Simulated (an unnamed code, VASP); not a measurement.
# Cross-check of In3Sb between VASP and the unnamed code, part 2 of 2

Aim: how closely do two programs agree when they are given the same cell, functional and k mesh? The cell is generated by rule, not measured, and may not be a known phase. The cell is taken from a series of runs on this material, whose earlier steps may have relaxed, scaled, displaced or heated it; both programs get it as it stands.

VASP 6.6.1 and the unnamed code.

So far. Step 2 (unnamed code: single point, PBEsol, pair 1): The run ends at a pressure of 1.99 GPa, with forces up to 0.67 eV/Å. Step 3 (VASP: single point, PBEsol, pair 1): The run ends at a pressure of 2.02 GPa, with forces up to 0.69 eV/Å.

### 5. VASP: single point, PBEsol, pair 2

Level of this step: PBEsol; plane waves and PAW (Sb, In_d); invented cell (VASP).

With cell and atoms fixed, the geometry can't cause a difference; cores, projectors, grids and the points listed under the comparison can.

INCAR

```
SYSTEM = In3Sb
PREC = Accurate
ENCUT = 500
EDIFF = 1E-06
NELM = 120
ISMEAR = 1
SIGMA = 0.15
LREAL = .FALSE.
ALGO = Normal
GGA = PS
NBANDS = 54
LORBIT = 11
LWAVE = .FALSE.
LCHARG = .FALSE.
ISIF = 2
LASPH = .TRUE.
GGA_COMPAT = .FALSE.
KPAR = 2
```

POSCAR

```
In3Sb
1.0
    0.0000000000      3.7366996105      3.7366996105
   -3.7366996105      3.7366996105      0.0000000000
   -3.7366996105     -3.7366996105      7.4733992210
Sb In
2 6
Direct
    0.0000000000      0.0000000000      0.0000000000
    0.0000000000      0.5000000000      0.5000000000
    0.7500000000      0.6250000000      0.8750000000
    0.7500000000      0.1250000000      0.3750000000
    0.2500000000      0.8750000000      0.6250000000
    0.2500000000      0.3750000000      0.1250000000
    0.5000000000      0.2500000000      0.7500000000
    0.5000000000      0.7500000000      0.2500000000
```

KPOINTS

```
Automatic mesh
0
Gamma
9 9 8
0 0 0
```

Potentials, in the order of the species: Sb and In_d (PBE family, release 64).

Started as:

```
mpirun -np 2 vasp_std
```

Numbers of over 12 decimals in the logs are rounded to 6 here.

The log of the run:

```text
[banner, memory and clock lines left out]
running    2 mpi-ranks, on    1 nodes
[...]
[... a notice as in an earlier step ...]

 LDA part: xc-table for (Slater+PW92), standard interpolation
|                                                                             |
|           W    W    AA    RRRRR   N    N  II  N    N   GGGG   !!!           |
|           W    W   A  A   R    R  NN   N  II  NN   N  G    G  !!!           |
|           W    W  A    A  R    R  N N  N  II  N N  N  G       !!!           |
|           W WW W  AAAAAA  RRRRR   N  N N  II  N  N N  G  GGG   !            |
|           WW  WW  A    A  R   R   N   NN  II  N   NN  G    G                |
|           W    W  A    A  R    R  N    N  II  N    N   GGGG   !!!           |
|                                                                             |
|     Your reciprocal lattice and k-lattice belong to different lattice       |
|     classes:                                                                |
|                                                                             |
|        The reciprocal lattice is rhombohedral (trigonal),                   |
|        whereas your k-lattice is base-centered monoclinic.                  |
|                                                                             |
|     Results are often still useful ...                                      |
|                                                                             |

 POSCAR, INCAR and KPOINTS ok, starting setup
[...]
entering main loop
       N       E                     dE             d eps       ncg     rms          rms(c)
DAV:   1     0.902306110307E+03    0.90231E+03   -0.38953E+04 19998   0.200E+03
DAV:   2     0.886828277973E+02   -0.81362E+03   -0.80051E+03 19980   0.524E+02
DAV:   3    -0.204727599504E+02   -0.10916E+03   -0.10655E+03 22138   0.208E+02
DAV:   4    -0.267010793941E+02   -0.62283E+01   -0.61385E+01 23658   0.516E+01
[...]
DAV:  10    -0.266750543246E+02    0.40991E-05   -0.32115E-04 32778   0.201E-01    0.318E-02
DAV:  11    -0.266750543854E+02   -0.60858E-07   -0.32815E-05 28032   0.456E-02    0.122E-02
DAV:  12    -0.266750544000E+02   -0.14528E-07   -0.46025E-06 19800   0.181E-02
   1 F= -.26675054E+02 E0= -.26673790E+02  d E =-.379303E-02
```

OUTCAR, selected parts (step 5):

```text
  Total        0.1985468      0.1985468      0.1985468      0.3780126     -0.3780126     -0.3780126
  in kB        1.5242247      1.5242247      1.5242247      2.9019660     -2.9019660     -2.9019660
  external PRESSURE =       1.5242247 kB  Pullay stress =       0.0000000 kB

 POSITION                                       TOTAL-FORCE (eV/Angst)
 -----------------------------------------------------------------------------------
      0.00000      0.00000      0.00000        -0.000000     -0.000000      0.000000
     -3.73670      0.00000      3.73670        -0.000000     -0.000000      0.000000
     -5.60505      1.86835      9.34175         0.011719      0.011719     -0.011719
     -1.86835      1.86835      5.60505         0.011719      0.011719     -0.011719
     -5.60505      1.86835      5.60505        -0.011719     -0.011719      0.011719
     -1.86835      1.86835      1.86835        -0.011719     -0.011719      0.011719
     -3.73670      0.00000      7.47340        -0.000000     -0.000000      0.000000
     -3.73670      3.73670      3.73670        -0.000000     -0.000000      0.000000
 -----------------------------------------------------------------------------------
    total drift:                               -0.000000      0.000000      0.000000

  FREE ENERGIE OF THE ION-ELECTRON SYSTEM (eV)
  ---------------------------------------------------
  free  energy   TOTEN  =       -26.6750544000 eV

  energy  without entropy=      -26.6712613689  energy(sigma->0) =      -26.67379006

[... 3 further parts left out ...]
[key lines of the parts left out:]
E-fermi :   7.8121
```

The run ends at a pressure of 0.15 GPa, with forces up to 0.020 eV/Å.

### 6. The unnamed code: single point, PBEsol, pair 2

The same cell, functional, mesh and smearing now go to the unnamed code, which takes its cutoff from its data sets.

The cell is taken from a series of runs on this material, whose earlier steps may have relaxed, scaled, displaced or heated it; both programs get it as it stands.

input.yaml

```yaml
crystal:
  lattice:
    - [0.0, 3.7366996105, 3.7366996105]
    - [-3.7366996105, 3.7366996105, 0.0]
    - [-3.7366996105, -3.7366996105, 7.473399221]
  atoms:
    - { symbol: Sb, position: [0.0, 0.0, 0.0] }
    - { symbol: Sb, position: [0.0, 0.5, 0.5] }
    - { symbol: In, position: [0.75, 0.625, 0.875] }
    - { symbol: In, position: [0.75, 0.125, 0.375] }
    - { symbol: In, position: [0.25, 0.875, 0.625] }
    - { symbol: In, position: [0.25, 0.375, 0.125] }
    - { symbol: In, position: [0.5, 0.25, 0.75] }
    - { symbol: In, position: [0.5, 0.75, 0.25] }
kpoints:
  mp_grid: { grid: [9, 9, 8] }
hamiltonian:
  xc: pbesol
scf:
  occupations: { method: methfessel_paxton, width: 0.15 }
output:
  forces: true
  stress: true
  eigenvalues: true
```

Started as:

```
dft run input.yaml --threads 4 --pin off --max-ram 7168MiB --backend cpu --events-out ev --progress --plain --runs-dir out
```

The log of the run:

```text
[...]
k-point 0: bands = [... 50 lower, 8.8954, 8.8992, 9.5289, 9.5292, 10.3325, 10.3328, 10.3335, 10.7622, ... 7 higher]
  k-point 1: bands = [... 50 lower, 8.8367, 8.8370, 9.5771, 9.5774, 10.2444, 10.4013, 10.4016, 10.8026, ... 7 higher]
  k-point 2: bands = [... 50 lower, 8.7035, 8.9425, 9.6767, 9.7142, 9.7145, 10.4890, 10.4892, 10.9818, ... 7 higher]
  k-point 184: bands = [... 50 lower, 9.4893, 9.4893, 9.7048, 9.7048, 11.9217, 11.9217, 12.3970, 12.3970, ... 7 higher]
[key lines of the parts left out:]
SCF converged after 7 iterations
Free energy (F): -45968.259813 eV
Fermi energy:    10.680039 eV
P = ⅓ Tr σ = 0.1584 GPa (1.584 kbar)
```

It took 25 s on 4 threads of Arm Neoverse V2, shared host.

The run ends at a pressure of 0.16 GPa, with forces up to 0.020 eV/Å.

### 7. Side by side

What differs besides the data sets and the points named for the pairs above, as far as they apply: the data sets hold 108 valence electrons in the unnamed code (on its default PAW (the set named soft_2) files) and 88 in VASP. Total energies have different zeros and are not compared.

The two programs side by side:

| quantity | unnamed code | VASP | difference |
| --- | --- | --- | --- |
| pressure (GPa) | 0.16 | 0.15 | +0.01 |

### 8. The unnamed code: single point, PBEsol, pair 3

A single point takes one fixed geometry, so differences don't come from the geometry; what else differs is listed under the comparison.

The cell is taken from a series of runs on this material, whose earlier steps may have relaxed, scaled, displaced or heated it; both programs get it as it stands.

input.yaml, the sections that differ from step 6:

```yaml
crystal:
  lattice:
    - [0.0, 3.7366996105, 3.7366996105]
    - [-3.7366996105, 3.7366996105, 0.0]
    - [-3.7366996105, -3.7366996105, 7.473399221]
  atoms:
    - { symbol: Sb, position: [0.0030901615, -0.0015450808, -0.0046352423] }
    - { symbol: Sb, position: [-0.0030901615, 0.5015450808, 0.5046352423] }
    - { symbol: In, position: [0.7490621292, 0.6254689354, 0.8764068062] }
    - { symbol: In, position: [0.7509378708, 0.1245310646, 0.3735931938] }
    - { symbol: In, position: [0.2509378708, 0.8745310646, 0.6235931938] }
    - { symbol: In, position: [0.2490621292, 0.3754689354, 0.1264068062] }
    - { symbol: In, position: [0.5, 0.25, 0.75] }
    - { symbol: In, position: [0.5, 0.75, 0.25] }
# kpoints, hamiltonian, scf, output: as in step 6
```

The log of the run:

```text
[...]
Crystal: 8 atoms, lattice volume = 208.701 Å³
Basis set: ecut = 420 eV, 4121 PW (Γ), exchange–correlation on 72×72×128 points (8 copies of the dense FFT grid, shifted against one another)
Bands: 65, of which v1, the nominal top of the filled ones, is band 54 counted from 1 (53 counted from 0)
Symmetry: 4 space group operations
k-points: 185 of 648
[...]
k-point 0: bands = [... 50 lower, 8.8953, 8.9046, 9.5284, 9.5287, 10.3255, 10.3336, 10.3340, 10.7615, ... 7 higher]
  k-point 1: bands = [... 50 lower, 8.8369, 8.8372, 9.5766, 9.5769, 10.2427, 10.4023, 10.4026, 10.7934, ... 7 higher]
  k-point 2: bands = [... 50 lower, 8.7042, 8.9449, 9.6756, 9.7137, 9.7140, 10.4897, 10.4899, 10.9745, ... 7 higher]
  k-point 184: bands = [... 50 lower, 9.4591, 9.5144, 9.6800, 9.7344, 11.9035, 11.9337, 12.3983, 12.4057, ... 7 higher]
[key lines of the parts left out:]
SCF converged after 7 iterations
Free energy (F): -45968.261498 eV
Fermi energy:    10.678106 eV
P = ⅓ Tr σ = 0.1610 GPa (1.610 kbar)
```

It took 28 s on 4 threads of Arm Neoverse V2, shared host.

The run ends at a pressure of 0.16 GPa, with forces up to 0.038 eV/Å.

### 9. VASP: single point, PBEsol, pair 3

The same cell, functional, mesh and smearing now go to VASP, with its own data sets.

INCAR is that of step 5.

POSCAR

```
In3Sb
1.0
    0.0000000000      3.7366996105      3.7366996105
   -3.7366996105      3.7366996105      0.0000000000
   -3.7366996105     -3.7366996105      7.4733992210
Sb In
2 6
Direct
    0.0030901614      0.9984549192      0.9953647578
    0.9969098384      0.5015450808      0.5046352424
    0.7490621291      0.6254689354      0.8764068063
    0.7509378707      0.1245310646      0.3735931939
    0.2509378707      0.8745310646      0.6235931939
    0.2490621291      0.3754689354      0.1264068063
    0.4999999999      0.2500000000      0.7500000001
    0.4999999999      0.7500000000      0.2500000001
```

KPOINTS is that of step 5.

Started as:

```
mpirun -np 2 vasp_std
```

The log of the run:

```text
[banner, memory and clock lines left out]
running    2 mpi-ranks, on    1 nodes
[...]
[... a notice as in an earlier step ...]

 LDA part: xc-table for (Slater+PW92), standard interpolation
 [... a notice as in an earlier step ...]

 POSCAR, INCAR and KPOINTS ok, starting setup
[...]
entering main loop
       N       E                     dE             d eps       ncg     rms          rms(c)
DAV:   1     0.901895629220E+03    0.90190E+03   -0.38957E+04 19992   0.200E+03
DAV:   2     0.883464857796E+02   -0.81355E+03   -0.80042E+03 19980   0.524E+02
DAV:   3    -0.205718178872E+02   -0.10892E+03   -0.10632E+03 22222   0.208E+02
DAV:   4    -0.267082612651E+02   -0.61364E+01   -0.60540E+01 23690   0.515E+01
[...]
DAV:  10    -0.266766963954E+02    0.46488E-05   -0.33334E-04 32946   0.218E-01    0.332E-02
DAV:  11    -0.266766963020E+02    0.93405E-07   -0.34800E-05 28958   0.511E-02    0.135E-02
DAV:  12    -0.266766963410E+02   -0.39052E-07   -0.53366E-06 19842   0.189E-02
   1 F= -.26676696E+02 E0= -.26675525E+02  d E =-.351391E-02
```

From OUTCAR (step 9):

```text
  Total        0.2051496      0.2051496      0.2051496      0.3897489     -0.3897489     -0.3897489
  in kB        1.5749138      1.5749138      1.5749138      2.9920645     -2.9920645     -2.9920645
  external PRESSURE =       1.5749138 kB  Pullay stress =       0.0000000 kB

 POSITION                                       TOTAL-FORCE (eV/Angst)
 -----------------------------------------------------------------------------------
     -7.45031      0.02309      7.45031         0.021004      0.021004     -0.021004
     -3.75979      3.71361      7.49649        -0.021004     -0.021004      0.021004
     -5.61206      1.86134      9.34876         0.008533      0.008533     -0.008533
     -1.86134      1.87536      5.59804         0.016479      0.016479     -0.016479
     -5.59804      1.87536      5.59804        -0.008533     -0.008533      0.008533
     -1.87536      1.86134      1.87536        -0.016479     -0.016479      0.016479
     -3.73670     -0.00000      7.47340         0.000000     -0.000000      0.000000
     -3.73670      3.73670      3.73670         0.000000     -0.000000      0.000000
 -----------------------------------------------------------------------------------
    total drift:                               -0.000000      0.000000      0.000000

  FREE ENERGIE OF THE ION-ELECTRON SYSTEM (eV)
  ---------------------------------------------------
  free  energy   TOTEN  =       -26.6766963410 eV

  energy  without entropy=      -26.6731824295  energy(sigma->0) =      -26.67552504

[... 2 parts as in an earlier step ...]

[... 1 further part left out ...]
[key lines of the parts left out:]
E-fermi :   7.8102
```

The run ends at a pressure of 0.16 GPa, with forces up to 0.036 eV/Å.

### 10. Comparison

What differs besides the data sets and the points named for the pairs above, as far as they apply: the data sets hold 108 valence electrons in the unnamed code (on its default PAW (the set named soft_2) files) and 88 in VASP. Total energies have different zeros and are not compared.

The two programs side by side:

| quantity | unnamed code | VASP | difference |
| --- | --- | --- | --- |
| pressure (GPa) | 0.16 | 0.16 | 0.00 |

The largest component of a force difference here is 3 meV/Å.

### 11. Summary of results

```json
{
 "r.m.s. force difference (single point, PBEsol, pair 1)": "5.0 meV/Å",
 "difference in pressure (single point, PBEsol, pair 2)": "0.0060 GPa",
 "difference in pressure (single point, PBEsol, pair 3)": "0.0035 GPa"
}
```

In words: The r.m.s. force difference is 5.0 meV/Å (single point, PBEsol, pair 1), within the 12 meV/Å picked in this series as the mark of a large difference. The data sets hold unlike numbers of valence electrons (108 in the unnamed code and 88 in VASP), so part of the differences may come from the potentials. How closely two codes agree says nothing of how well the functional describes the real material.

[Lines on the potential files, build, host, timing and source positions are cut from VASP's logs without a mark.]

[Logs are printed without paths, hosts, clocks, repeated set-up lines and the standing remarks that a program may print on its own settings, such as how far it seeks lower states.]

[Hosts, paths, dates, database ids (printed as entryN), source tags and the programs' standing remarks are cut or masked in the printed files.]

[VASP runs that did not converge can be left out without a line of their own.]
